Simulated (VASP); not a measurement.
```
CELL_PARAMETERS angstrom
      0.00000     1.75540     1.79800
      1.79514     0.00000     1.79800
      1.79514     1.75540     0.00000
ATOMIC_POSITIONS crystal
  Ni 0.00000 0.00000 0.00000
```
Starting moments (μB, in the order of the record's atoms Ni): 0.8.

The base run (VASP): PBE GGA, plane waves, VASP's PBE PAW potentials (set 64). Run with 400 eV cut-off, 16×16×16 Γ-centred mesh, first-order Methfessel-Paxton smearing of 0.10 eV, potentials Ni.

One setting is varied; ΔE counts from the base run. The base run took about 20 core-seconds. Times come from single runs on busy shared machines, so they are rough: good to a factor of about 2.

Pressures at a finite cut-off, here 400 eV, hold a Pulay part, which wasn't tested here. The three rows at 64.6 meV/atom are the same non-magnetic state, so the spread of their pressures, from -8.69 to -8.93 GPa, is numerical scatter and no effect of the setting.

| setting | cost over the base run | electronic steps | bands | ΔE (meV/atom) | pressure (GPa) |
|---|---|---|---|---|---|
| ISPIN = 1, the spin start removed | within a factor of 2 | 11 | 9 | 64.6 | -8.69 |
| MAGMOM = 0 | within a factor of 2 | 11 | 9 | 64.6 | -8.70 |
| base run | reference | 12 | 9 | 0.0 | -8.02 |
| MAGMOM = 0.16 | within a factor of 2 | 13 | 9 | 0.0 | -7.97 |
| NUPDOWN = 2 | within a factor of 2 | 13 | 9 | 1682.2 | 16.82 |
| NUPDOWN = 0 | within a factor of 2 | 12 | 9 | 64.6 | -8.93 |
| NUPDOWN = 1 | within a factor of 2 | 13 | 9 | 87.2 | -4.65 |
| MAGMOM = 2.8 | within a factor of 2 | 13 | 10 | 0.0 | -7.99 |

Left out are runs that failed, have no time on record or changed the cell.

The compound is Ni in the fcc structure. The cell was not relaxed at this level, it is distorted from the ideal structure.
